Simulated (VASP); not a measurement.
A convergence study with VASP on MnAs (NiAs type): a few settings are varied, all else stays as given below, so the limit is that of these other settings. The cell's lengths are 1 % over those of the tabulated start and one atom is moved, so it is off equilibrium.

```yaml
crystal:
  lattice:
    - [1.87860, -3.25383, 0.00000]
    - [1.87860, 3.25383, 0.00000]
    - [0.00000, 0.00000, 5.75700]
  atoms:
    - { symbol: Mn, position: [0.00000, 0.00000, 0.50000], spin: 3.6 }
    - { symbol: Mn, position: [0.00000, 0.00000, 0.00000], spin: 3.6 }
    - { symbol: As, position: [0.33333, 0.66667, 0.25000] }
    - { symbol: As, position: [0.68280, 0.34946, 0.75000] }
```

These are PBE GGA, VASP's PBE PAW potentials (set 64) (plane waves; VASP 6.6.1) values and carry that method's errors. The last row used: LREAL = Auto, 600 eV cut-off, 8×8×4 Γ-centred mesh, first-order Methfessel-Paxton smearing of 0.10 eV, potentials Mn_pv As.

The moments were started parallel, and other spin orders were not tried in this run.

```csv
setting,E (eV/atom),pressure (GPa),largest force (eV/Å),moment (μB),plane waves
"ENCUT = 300, LREAL = .FALSE., PREC = Normal",-7.0387,(withheld),0.340,6.564,856
"ENCUT = 400, LREAL = .FALSE., PREC = Normal",-7.0358,-5.51,0.340,6.563,1298
"ENCUT = 500, LREAL = .FALSE., PREC = Normal",-7.0363,-5.04,0.340,6.562,1804
"ENCUT = 600, LREAL = .FALSE., PREC = Normal",-7.0364,-5.03,0.340,6.562,2374
"ENCUT = 500, LREAL = .FALSE., PREC = Accurate",-7.0363,-5.05,0.340,6.562,1804
"ENCUT = 600, LREAL = .FALSE., PREC = Accurate",-7.0364,-5.02,0.340,6.562,2374
"ENCUT = 300, LREAL = Auto, PREC = Normal",-7.0387,-5.27,0.341,6.564,856
"ENCUT = 400, LREAL = Auto, PREC = Normal",(withheld),(withheld),(withheld),6.562,1298
"ENCUT = 500, LREAL = Auto, PREC = Normal",-7.0372,-5.11,0.329,6.561,1804
"ENCUT = 600, LREAL = Auto, PREC = Normal",-7.0372,-4.95,0.336,6.562,2374
"ENCUT = 300, LREAL = Auto, PREC = Accurate",-7.0389,-5.27,0.340,6.564,856
"ENCUT = 400, LREAL = Auto, PREC = Accurate",-7.0361,-5.52,0.344,6.563,1298
"ENCUT = 500, LREAL = Auto, PREC = Accurate",-7.0366,-5.04,0.340,6.562,1804
"ENCUT = 600, LREAL = Auto, PREC = Accurate",-7.0369,-5.01,0.340,6.562,2374
```

Fill in the missing entries.

- ENCUT = 400, LREAL = Auto, PREC = Normal, E (eV/atom): -7.0370
- ENCUT = 400, LREAL = Auto, PREC = Normal, pressure (GPa): -5.58
- ENCUT = 400, LREAL = Auto, PREC = Normal, largest force (eV/Å): 0.322
- ENCUT = 300, LREAL = .FALSE., PREC = Normal, pressure (GPa): -5.28

Left out are rungs that failed or repeat a setting and relaxations that didn't move; long series are thinned to 24 rows.

The compound is MnAs in the NiAs type structure. The cell was not relaxed at this level, it is distorted from the ideal structure.
